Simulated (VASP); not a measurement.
Level of theory: PBE GGA, VASP's PBE PAW potentials (set 64) (plane waves; VASP).

A VASP calculation is set up with these files.

### POSCAR
```
Be2C
1
    0.0000000000     2.1645254480     2.1645254480
    2.1645254480     0.0000000000     2.1645254480
    2.1645254480     2.1645254480     0.0000000000
Be C
2 1
Direct
  0.2500000000   0.2500000000   0.2500000000
  0.7500000000   0.7500000000   0.7500000000
  0.0000000000   0.0000000000   0.0000000000
```

### KPOINTS
```
Automatic mesh
0
Gamma
8 8 8
0 0 0
```

**INCAR**
```
LCHARG = .TRUE.
LASPH = .TRUE.   ! aspherical one-centre terms
SIGMA = 0.05   ! width (eV)
GGA = PE   ! PBE
LREAL = .FALSE.   ! projection in real space or not
LWAVE = .FALSE.
NELM = 100   ! most electronic steps
ENCUT = 520   ! plane-wave cut-off (eV)
ALGO = Normal   ! blocked Davidson
EDIFF = 1E-6   ! SCF stop (eV)
ISMEAR = 0   ! Gaussian
PREC = Accurate
SYSTEM = Be2C
```

POTCAR, in this order: Be C (PBE.64 set). Program: vasp_std.

**Question.** Estimate the energy per atom (σ→0), band gap (on the k-mesh).

**Answer.** 
| Quantity | Value |
|---|---|
| energy per atom (σ→0) | -5.818 eV/atom |
| band gap (on the k-mesh) | 1.16 eV |

OSZICAR:
```
...
DAV:   6    -0.175205536022E+02    0.10405E+01   -0.41533E+00   520   0.115E+01    0.215E+00
DAV:   7    -0.174644219933E+02    0.56132E-01   -0.15017E-01   608   0.314E+00    0.125E+00
DAV:   8    -0.174551911288E+02    0.92309E-02   -0.99936E-03   488   0.151E+00    0.142E-01
DAV:   9    -0.174552339359E+02   -0.42807E-04   -0.54824E-05   776   0.705E-02    0.113E-01
DAV:  10    -0.174552800409E+02   -0.46105E-04   -0.11415E-04   512   0.989E-02    0.103E-02
DAV:  11    -0.174552773789E+02    0.26619E-05   -0.31231E-05   576   0.316E-02    0.319E-03
DAV:  12    -0.174552771238E+02    0.25507E-06   -0.14506E-06   360   0.963E-03
   1 F= -.17455277E+02 E0= -.17455277E+02  d E =-.122057E-14
```

The compound is Be2C in the antifluorite structure. It was relaxed first.
